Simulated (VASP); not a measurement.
Input:

```yaml
crystal:
  lattice:
    - [1.57737, -2.73208, 0.00000]
    - [1.57737, 2.73208, 0.00000]
    - [0.00000, 0.00000, 3.51197]
  atoms:
    - { symbol: Zr, position: [0.00000, 0.00000, 0.00000] }
    - { symbol: B, position: [0.33333, 0.66667, 0.50000] }
    - { symbol: B, position: [0.66667, 0.33333, 0.50000] }
```

Level of theory: PBEsol GGA, VASP's PBE PAW potentials (set 64) (plane waves; VASP). Run with 600 eV cut-off, 18×18×12 Γ-centred mesh, first-order Methfessel-Paxton smearing of 0.10 eV, potentials Zr_sv B.

Each row applies one change to this cell, which was relaxed at other settings and keeps the small stress of the first row; at a fixed cut-off the stress holds a Pulay part, so it need not integrate to ΔE exactly. Stress is in GPa, positive when the cell is compressed.

```csv
change,ΔE (meV/atom),σxx,σyy,σzz,"largest shear component, with its sign (GPa)",largest force (eV/Å)
none,0.0,0.16,0.16,-0.36,0.00,0.000
biaxial strain of +0.5 % in the xy plane,0.8,-3.00,-3.00,-1.60,0.00,0.000
biaxial strain of -0.5 % in the xy plane,1.2,3.44,3.44,0.95,0.00,0.000
biaxial strain of +1.0 % in the xy plane,3.6,-6.02,-6.02,-2.78,0.00,0.000
biaxial strain of -1.0 % in the xy plane,4.5,6.87,6.87,2.33,0.00,0.000
biaxial strain of +1.5 % in the xy plane,8.3,-8.90,-8.90,-3.92,0.00,0.000
biaxial strain of -1.5 % in the xy plane,9.9,10.46,10.46,3.76,0.00,0.000
biaxial strain of +2.0 % in the xy plane,14.9,-11.66,-11.66,-5.01,0.00,0.000
biaxial strain of -2.0 % in the xy plane,17.6,14.19,14.19,5.27,0.00,0.000
biaxial strain of +2.5 % in the xy plane,23.2,-14.29,-14.29,-6.06,0.00,0.000
biaxial strain of -2.5 % in the xy plane,27.6,18.08,18.08,6.85,0.00,0.000
biaxial strain of +3.0 % in the xy plane,33.2,-16.80,-16.80,-7.06,0.00,0.000
biaxial strain of -3.0 % in the xy plane,40.0,22.13,22.13,8.51,0.00,0.000
```

Failed runs are left out, and for metals the shear rows, which the mesh's noise covers.

The compound is ZrB2 in the AlB2 type structure.
